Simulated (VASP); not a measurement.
OSZICAR of a VASP run on Y₅Si₃ (space group P6_3/mcm):

OSZICAR:
```
       N       E                     dE             d eps       ncg     rms          rms(c)
DAV:   1     0.712831228892E+03    0.71283E+03   -0.55475E+04  1920   0.132E+03
DAV:   2    -0.360113104616E+02   -0.74884E+03   -0.72238E+03  2104   0.355E+02
DAV:   3    -0.113607502316E+03   -0.77596E+02   -0.75660E+02  2936   0.720E+01
DAV:   4    -0.121929655674E+03   -0.83222E+01   -0.82507E+01  2976   0.214E+01
DAV:   5    -0.122458879025E+03   -0.52922E+00   -0.52864E+00  2704   0.479E+00    0.916E+01
DAV:   6    -0.115380660105E+03    0.70782E+01   -0.22583E+01  2328   0.101E+01    0.666E+01
DAV:   7    -0.115453640413E+03   -0.72980E-01   -0.15925E+01  2496   0.920E+00    0.865E+00
DAV:   8    -0.114942069120E+03    0.51157E+00   -0.44527E+00  2168   0.502E+00    0.273E+00
DAV:   9    -0.114941861837E+03    0.20728E-03   -0.41526E-01  2640   0.179E+00    0.131E+00
DAV:  10    -0.114938083219E+03    0.37786E-02   -0.55371E-02  2432   0.812E-01    0.560E-01
DAV:  11    -0.114937471758E+03    0.61146E-03   -0.52276E-03  2608   0.226E-01    0.351E-01
DAV:  12    -0.114937171361E+03    0.30040E-03   -0.20111E-03  2592   0.203E-01    0.829E-02
DAV:  13    -0.114937199809E+03   -0.28448E-04   -0.43866E-04  2520   0.633E-02    0.550E-02
DAV:  14    -0.114937196364E+03    0.34446E-05   -0.24902E-05  2424   0.231E-02    0.362E-02
DAV:  15    -0.114937194316E+03    0.20482E-05   -0.21472E-05  2352   0.176E-02    0.207E-02
DAV:  16    -0.114937196237E+03   -0.19211E-05   -0.52359E-06  1888   0.825E-03    0.808E-03
DAV:  17    -0.114937196012E+03    0.22467E-06   -0.71970E-07  1248   0.423E-03
   1 F= -.11493720E+03 E0= -.11493713E+03  d E =-.114937E+03
       N       E                     dE             d eps       ncg     rms          rms(c)
DAV:   1    -0.114940166429E+03   -0.29702E-02   -0.92572E-02  2104   0.108E+00    0.425E-01
DAV:   2    -0.114938668130E+03    0.14983E-02   -0.84689E-03  2504   0.277E-01    0.218E-01
DAV:   3    -0.114937706436E+03    0.96169E-03   -0.23799E-03  2528   0.148E-01    0.135E-01
DAV:   4    -0.114937681110E+03    0.25326E-04   -0.87458E-04  2728   0.641E-02    0.110E-01
DAV:   5    -0.114937731832E+03   -0.50721E-04   -0.69606E-05  2728   0.205E-02    0.676E-02
DAV:   6    -0.114937765935E+03   -0.34104E-04   -0.49247E-05  2656   0.191E-02    0.871E-03
DAV:   7    -0.114937768160E+03   -0.22253E-05   -0.62229E-06  2120   0.531E-03    0.833E-03
DAV:   8    -0.114937768859E+03   -0.69853E-06   -0.62794E-07  1232   0.227E-03
   2 F= -.11493777E+03 E0= -.11493773E+03  d E =-.572846E-03
```

Q: Which electronic solver shows in the log?

A: It is blocked Davidson (ALGO = Normal, or the opening steps of other solvers). The INCAR had ALGO = Normal.

Q: Can the final energy be trusted as converged?

A: Self-consistency was reached. It stopped with EDIFF = 1E-6, NELM = 100, NSW = 60 and EDIFFG = -0.02 after 2 ionic steps (PBEsol GGA, plane waves, VASP's PBE PAW potentials (set 64)).

The structure comes from a computed database's Y5Si3 entry (P6_3/mcm); how it stands against other phases isn't given here. This run relaxes it. Symmetry was kept, so distortions that lower it aren't found. The start is the result of an earlier pass.
